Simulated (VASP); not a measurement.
Zr2CO2, 5 atoms in the cell. The cell holds a slab with vacuum, 5 atoms: a = 3.195 Å, b = 3.195 Å, c = 34.000 Å, α = 90.00°, β = 90.00°, γ = 120.00°. The cell was built by a generator and needn't be a form met in nature.

| Property | Result |
| --- | --- |
| Program | VASP 6.6.1 |
| Task | single point |
| Functional | PBE |
| Dispersion | D3(BJ) |
| Potentials or basis | VASP PAW PBE potentials, release 64 (Zr_sv, C, O) |
| Cutoff | 520 eV |
| k mesh | 12 × 12 × 1 |
| Occupations | gaussian, width 0.02 eV |
| Spin | no spin polarisation |
| Dipole correction | yes |
| Further INCAR settings | ALGO = Fast; EDIFF = 1e-06; NBANDS = 28 |

Potentials or basis: VASP PAW PBE potentials, release 64 (Zr_sv, C, O).

Launch:

```console
$ cat potpaw_PBE.64/Zr_sv/POTCAR potpaw_PBE.64/C/POTCAR potpaw_PBE.64/O/POTCAR > POTCAR
$ mpirun -np 1 vasp_std > vasp.out
```

Hardware: 1 thread of Intel(R) Xeon(R) Platinum 8488C (Sapphire Rapids), on a shared host.

Question: How long does it take, and how much memory?

Answer: Wall time 5.9 min on 1 thread of Intel(R) Xeon(R) Platinum 8488C (Sapphire Rapids), on a shared host, peak memory 0.44 GiB. Counts: scf iterations 26, k points 19.
